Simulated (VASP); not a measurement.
Collinear spin orders of MnO2 (rutile), each at the geometry relaxed in the ferromagnetic state (one order's cell is shown).

Data:

```
CELL_PARAMETERS angstrom
      4.40398     0.00000     0.00000
      0.00000     4.40398     0.00000
      0.00000     0.00000     2.86668
ATOMIC_POSITIONS crystal
  Mn 0.00000 0.00000 0.00000
  Mn 0.50000 0.50000 0.50000
  O  0.30501 0.30501 0.00000
  O  0.80501 0.19499 0.50000
  O  0.19499 0.80501 0.50000
  O  0.69499 0.69499 0.00000
```
Starting moments (μB, in the order of the record's atoms Mn Mn O O O O): 2.8 2.8 0.0 0.0 0.0 0.0.

The numbers are results of r2SCAN meta-GGA, VASP's PBE PAW potentials (set 64) (plane waves; VASP), not measurements. Run with 520 eV cut-off, 6×6×8 Γ-centred mesh, Gaussian smearing of 0.050 eV, potentials Mn_pv O.

### Question
Which of these orders lies lowest, and by how much: moments of sites 2 reversed; ferromagnetic?

### Answer
The order «moments of sites 2 reversed» lies lowest, by 17.4 meV/atom.
```
order                        energy over the lowest (meV/atom)  largest site moment (μB)
---------------------------  ---------------------------------  ------------------------
moments of sites 2 reversed                                0.0                      2.71
ferromagnetic                                             17.4                      2.81
```

The compound is MnO2 in the rutile structure. It was relaxed first.
